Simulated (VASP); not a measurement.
RuF2:

```
CELL_PARAMETERS angstrom
0.00000 2.40874 2.40874
2.40874 0.00000 2.40874
2.40874 2.40874 0.00000
ATOMIC_POSITIONS crystal
Ru 0.00000 0.00000 0.00000
F 0.25000 0.25000 0.25000
F 0.75000 0.75000 0.75000
```

The cell comes from a database or a generator and needn't be the stable form of this composition.

Base run:

| Quantity | Value |
| --- | --- |
| Program | VASP 6.6.1 |
| Functional | PBE |
| Potentials or basis | VASP PAW PBE potentials, release 64 (Ru_pv, F) |
| Cutoff | 520 eV |
| k mesh | 7 × 7 × 7 |
| Occupations | gaussian, width 0.05 eV |
| Spin | no spin polarisation |
| Hubbard terms | Ru d U = 4 eV |

Its results: band gap on the k mesh none (metal or under the smearing width); pressure 64.7 GPa.

The run is repeated on the same cell with these changes: spin from no spin polarisation to collinear spin, random start; further incar settings from ALGO = Normal; EDIFF = 1e-06 to ALGO = Normal; EDIFF = 1e-07; NBANDS = 25. What comes out?

Band gap on the k mesh none (metal or under the smearing width); pressure 71.9 GPa; net moment -2.00 μB per cell; site moments Ru -1.88; F -0.03 μB.

Caveats: the pressure on the cell as given is tens of GPa; U without spin polarisation on a metal has little footing (some runs).

Of two timed runs behind this (PBE+U single point; inputs of 3 atoms), the shorter needed 15 s of wall time and the longer 63 s, on one MPI rank of Intel Xeon Platinum 8375C (Ice Lake). Launch command: `mpirun -np 1 vasp_std > vasp.out`. The hosts were shared with other jobs, which can slow a run.
